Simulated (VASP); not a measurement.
Computed with LDA (Ceperley-Alder, Perdew-Zunger), VASP's LDA PAW potentials (set 64) (plane waves; VASP 6.6.1).

VASP input:

File POSCAR:
```
CoO
1
    1.5943560000     0.9205020000     5.1077500000
   -1.5943560000     0.9205020000     5.1077500000
    0.0000000000    -1.8410040000     5.1077500000
Co O
2 2
Direct
  0.9994900000   0.9994900000   0.9994900000
  0.4994970000   0.4994970000   0.4994970000
  0.3754970000   0.3754970000   0.3754970000
  0.8755300000   0.8755300000   0.8755300000
```

**INCAR**
```
EDIFF=1E-6
ALGO=Normal   ! blocked Davidson
LASPH=T   ! aspherical one-centre terms
LORBIT=11
ISPIN=2   ! spin-polarised
LREAL=F   ! projection in real space or not
SYSTEM=CoO
ISMEAR=-1
LCHARG=F
ENCUT=400
LWAVE=F
NELM=100   ! most electronic steps
PREC=Accurate
SIGMA=0.05   ! width (eV)
LMAXMIX=4   ! l cut-off of mixed one-centre charges
ISIF=2   ! forces and stress, cell fixed
```

**KPOINTS**
```
Automatic mesh
0
gamma
 8 8 8
```

POTCAR, in this order: Co O (LDA.64 set). Program: vasp_std. The INCAR's line for the spin-polarised start is left out here.

The run wrote:

**OSZICAR**
```
       N       E                     dE             d eps       ncg     rms          rms(c)
DAV:   1     0.221290599387E+03    0.22129E+03   -0.12256E+04  5784   0.134E+03
DAV:   2    -0.100755158601E+02   -0.23137E+03   -0.21302E+03  5924   0.326E+02
DAV:   3    -0.352541669440E+02   -0.25179E+02   -0.24253E+02  6836   0.125E+02
DAV:   4    -0.358932854861E+02   -0.63912E+00   -0.63776E+00  6408   0.222E+01
DAV:   5    -0.359132180741E+02   -0.19933E-01   -0.19930E-01  7786   0.348E+00    0.249E+01
DAV:   6    -0.349332026803E+02    0.98002E+00   -0.60348E+01  7590   0.119E+02    0.345E+01
DAV:   7    -0.299626021554E+02    0.49706E+01   -0.17092E+01  7326   0.970E+01    0.104E+01
DAV:   8    -0.301159085378E+02   -0.15331E+00   -0.29008E+00  6106   0.121E+01    0.601E+00
DAV:   9    -0.310525754953E+02   -0.93667E+00   -0.69519E+00  8590   0.342E+01    0.182E+01
DAV:  10    -0.300470335117E+02    0.10055E+01   -0.72436E+00  8112   0.273E+01    0.136E+00
DAV:  11    -0.300460514431E+02    0.98207E-03   -0.62901E-02  7378   0.314E+00    0.555E-01
DAV:  12    -0.300445352317E+02    0.15162E-02   -0.91692E-03  9086   0.109E+00    0.179E-01
DAV:  13    -0.300445381675E+02   -0.29357E-05   -0.89972E-04  8606   0.396E-01    0.984E-02
DAV:  14    -0.300445803175E+02   -0.42150E-04   -0.17634E-04  8858   0.182E-01    0.551E-02
DAV:  15    -0.300445691353E+02    0.11182E-04   -0.38336E-05  8178   0.794E-02    0.274E-02
DAV:  16    -0.300445680504E+02    0.10849E-05   -0.94173E-06  7312   0.357E-02    0.125E-02
DAV:  17    -0.300445685086E+02   -0.45817E-06   -0.11720E-06  4052   0.187E-02
   1 F= -.30044569E+02 E0= -.30019220E+02  d E =-.506967E-01  mag=     4.4472
```

### OUTCAR
```
------------------------ aborting loop because EDIFF is reached ----------------------------------------
  FORCE on cell =-STRESS in cart. coord.  units (eV):
  Direction    XX          YY          ZZ          XY          YZ          ZX
  --------------------------------------------------------------------------------------
  Total       -6.5937968     -6.5937987     -5.3688838      0.0000000      0.0000000      0.0000000
  in kB     -234.8849675   -234.8850360   -191.2509798      0.0000000      0.0000000      0.0000000
  external PRESSURE =    -220.3403278 kB  Pullay stress =       0.0000000 kB
  volume of cell :       44.98
      direct lattice vectors                 reciprocal lattice vectors
     1.594356000  0.920502000  5.107750000     0.313606246  0.181060624  0.065260307
    -1.594356000  0.920502000  5.107750000    -0.313606246  0.181060624  0.065260307
     0.000000000 -1.841004000  5.107750000     0.000000000 -0.362121248  0.065260307
 POSITION                                       TOTAL-FORCE (eV/Angst)
 -----------------------------------------------------------------------------------
      0.00000      0.00000     15.31544         0.000000      0.000000      0.223049
      0.00000      0.00000      7.65392         0.000000      0.000000      0.219455
      0.00000      0.00000      5.75383         0.000000      0.000000     -0.217714
      0.00000      0.00000     13.41597         0.000000     -0.000000     -0.224790
 -----------------------------------------------------------------------------------
    total drift:                               -0.000000     -0.000010     -0.001561
  FREE ENERGIE OF THE ION-ELECTRON SYSTEM (eV)
  ---------------------------------------------------
  free  energy   TOTEN  =       -30.0445685086 eV

  energy  without entropy=      -29.9938717645  energy(sigma->0) =      -30.01922014

 total charge

# of ion       s       p       d       tot
------------------------------------------
    1        0.350   0.461   7.257   8.068
    2        0.350   0.460   7.257   8.068
    3        1.566   3.410   0.000   4.977
    4        1.566   3.410   0.000   4.977
--------------------------------------------------
tot          3.833   7.742  14.514  26.089

 magnetization (x)

# of ion       s       p       d       tot
------------------------------------------
    1        0.012   0.043   1.882   1.937
    2        0.012   0.043   1.883   1.937
    3        0.017   0.208   0.000   0.225
    4        0.017   0.208   0.000   0.225
--------------------------------------------------
tot          0.057   0.502   3.765   4.324
```
(Selected blocks of OUTCAR.)

At this cut-off the stress carries a Pulay error, which pulls relaxed volumes low. The run has a spin-polarised start. Other spin orders were not tried in this run.

The structure comes from a computed database's CoO entry (R3m, each Co with four O neighbours), not the usual rock-salt phase; how it stands against other phases isn't given here. The cell was not relaxed at this level: it is the entry's cell with all lattice vectors scaled by 0.98, which makes its volume 5.9 % smaller.
